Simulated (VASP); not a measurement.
Level of theory: PBEsol GGA, VASP's PBE PAW potentials (set 64) (plane waves; VASP).

Input for VASP

### POSCAR
```
ZnF2
1
    4.4725269033     0.0000000000     0.0000000000
   -0.0000000000     4.4725269033     0.0000000000
    0.0000000000     0.0000000000     3.0652028768
Zn F
2 4
Direct
  0.0000000000   0.0000000000   0.0000000000
  0.5000000000   0.5000000000   0.5000000000
  0.3025718536   0.3025718536   0.0000000000
  0.8025718536   0.1974281464   0.5000000000
  0.1974281464   0.8025718536   0.5000000000
  0.6974281464   0.6974281464   0.0000000000
```

INCAR:
```
NSW  =  40   # most ionic steps
ENCUT  =  620   # plane-wave cut-off (eV)
SYSTEM  =  ZnF2
ISMEAR  =  0   # Gaussian
EDIFF  =  1E-6   # SCF stop (eV)
NELM  =  100   # most electronic steps
PREC  =  Accurate
LCHARG  =  .FALSE.
LREAL  =  .FALSE.
EDIFFG  =  -0.02   # ionic stop
SIGMA  =  0.05   # width (eV)
PSTRESS  =  200   # kbar
IBRION  =  2   # conjugate gradients
ALGO  =  Normal   # blocked Davidson
LASPH  =  .TRUE.
LMAXMIX  =  4   # l cut-off of mixed one-centre charges
LWAVE  =  .FALSE.
GGA  =  PS   # PBEsol
ISIF  =  3   # ions, shape and volume
```

### KPOINTS
```
Automatic mesh
0
gamma
5 5 7
```

POTCAR, in this order: Zn F (PBE.64 set). Program: vasp_std.

Output

### OSZICAR
```
       N       E                     dE             d eps       ncg     rms          rms(c)
DAV:   1     0.661771102994E+03    0.66177E+03   -0.31049E+04  1512   0.271E+03
DAV:   2     0.455925133254E+02   -0.61618E+03   -0.59140E+03  1659   0.606E+02
DAV:   3    -0.246865664611E+02   -0.70279E+02   -0.69881E+02  1705   0.211E+02
DAV:   4    -0.263065605405E+02   -0.16200E+01   -0.16184E+01  1719   0.337E+01
DAV:   5    -0.263209484956E+02   -0.14388E-01   -0.14387E-01  1712   0.314E+00    0.181E+01
DAV:   6    -0.241678821877E+02    0.21531E+01   -0.61921E+00  2451   0.414E+01    0.119E+01
DAV:   7    -0.242441316872E+02   -0.76249E-01   -0.17443E+00  1516   0.981E+00    0.637E+00
DAV:   8    -0.242512173660E+02   -0.70857E-02   -0.44912E-01  2315   0.155E+01    0.130E+00
DAV:   9    -0.242203377902E+02    0.30880E-01   -0.10632E-01  2461   0.107E+01    0.289E-01
DAV:  10    -0.242219530310E+02   -0.16152E-02   -0.40630E-02  2303   0.334E+00    0.187E-01
DAV:  11    -0.242217029197E+02    0.25011E-03   -0.52031E-03  2288   0.138E+00    0.591E-02
DAV:  12    -0.242217996197E+02   -0.96700E-04   -0.92336E-04  1628   0.229E-01    0.355E-02
DAV:  13    -0.242217702539E+02    0.29366E-04   -0.10772E-04  1918   0.241E-01    0.516E-03
DAV:  14    -0.242217718869E+02   -0.16330E-05   -0.11248E-05  2198   0.473E-02    0.638E-03
DAV:  15    -0.242217712130E+02    0.67388E-06   -0.37271E-06  1468   0.697E-02
   1 F= -.16567840E+02 E0= -.16567840E+02  d E =-.165678E+02
```

OUTCAR:
```
------------------------ aborting loop because EDIFF is reached ----------------------------------------
  FORCE on cell =-STRESS in cart. coord.  units (eV):
  Direction    XX          YY          ZZ          XY          YZ          ZX
  --------------------------------------------------------------------------------------
  Total        7.6726356      7.6726356      7.7499629      0.0000000      0.0000000      0.0000000
  in kB      200.4887505    200.4887505    202.5093395      0.0000000      0.0000000      0.0000000
  external PRESSURE =       1.1622801 kB  Pullay stress =     200.0000000 kB
  volume of cell :       61.31
      direct lattice vectors                 reciprocal lattice vectors
     4.472526903  0.000000000  0.000000000     0.223587252  0.000000000  0.000000000
     0.000000000  4.472526903  0.000000000     0.000000000  0.223587252  0.000000000
     0.000000000  0.000000000  3.065202877     0.000000000  0.000000000  0.326242680
 POSITION                                       TOTAL-FORCE (eV/Angst)
 -----------------------------------------------------------------------------------
      0.00000      0.00000      0.00000         0.000000      0.000000      0.000000
      2.23626      2.23626      1.53260         0.000000      0.000000      0.000000
      1.35326      1.35326      0.00000         0.001815      0.001815      0.000000
      3.58952      0.88300      1.53260         0.001815     -0.001815     -0.000000
      0.88300      3.58952      1.53260        -0.001815      0.001815      0.000000
      3.11927      3.11927      0.00000        -0.001815     -0.001815     -0.000000
 -----------------------------------------------------------------------------------
    total drift:                                0.000000      0.000000     -0.000000
  FREE ENERGIE OF THE ION-ELECTRON SYSTEM (eV)
  ---------------------------------------------------
  free  energy   TOTEN  =       -24.2217712130 eV

  energy  without entropy=      -24.2217712130  energy(sigma->0) =      -24.22177121
  enthalpy is  TOTEN    =       -16.5678398912 eV   P V=        7.6539313218

 reached required accuracy - stopping structural energy minimisation
```
(Selected blocks of OUTCAR.)

The compound is ZnF2 in the rutile structure. It was relaxed first under an external pressure of 20 GPa.
